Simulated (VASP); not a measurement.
V3CdB (a cell with a defect): single point with PBE

The system is V3CdB (a cell with a defect).

```
CELL_PARAMETERS angstrom
4.98599 -0.00757 0.00640
-0.00757 4.96246 -0.20169
0.00640 -0.20169 5.36325
ATOMIC_POSITIONS crystal
Cd 0.99980 0.00974 0.00904
V 0.50784 0.99612 0.49823
V 0.99825 0.50021 0.49921
V 0.49236 0.49659 0.00051
B 0.49688 0.04609 0.97124
```

The cell was built by a generator and needn't be a form met in nature.

* Program: VASP 6.6.1
* Task: single point
* Functional: PBE
* Potentials or basis: VASP PAW PBE potentials, release 64 (Cd, V_sv, B)
* Cutoff: 520 eV
* k mesh: 4 × 4 × 4, shifted
* Occupations: fermi-dirac, width 0.1 eV
* Spin: no spin polarisation
* Dipole correction: no
* Further INCAR settings: ALGO = Fast; EDIFF = 1e-06; NBANDS = 35

| Item | Value |
| --- | --- |
| Pressure | -21.9 GPa |
| Largest force | 0.370 eV/Å |
| Band gap on the k mesh | none (metal or under the smearing width) |

Forces on the atoms (eV/Å):
```
Cd  -0.057  0.012  0.035
V    0.004  0.082  0.360
V   -0.056  0.125 -0.111
V    0.041 -0.187 -0.076
B    0.069 -0.032 -0.209
```

Stress tensor (GPa, compression positive):
```
-19.40   0.04   0.02
  0.04 -22.89   0.78
  0.02   0.78 -23.44
```

Levels at points of the mesh, in eV from the Fermi level:
| k point | band 23 | band 24 | band 25 | band 26 | band 27 | band 28 | band 29 | band 30 | band 31 | band 32 |
| --- | --- | --- | --- | --- | --- | --- | --- | --- | --- | --- |
| (0.00, 0.00, 0.12) | -0.78 | -0.57 | -0.53 | -0.39 | -0.22 | 0.35 | 0.37 | 0.56 | 0.61 | 0.68 |

It took 4.4 min on 1 thread of AMD EPYC 7R13 Processor (Zen 3) (shared host), peak memory 0.29 GiB.

Caveat: so large a pressure means that the cell lies far from this level's equilibrium, or that cutoff or potentials fall short.
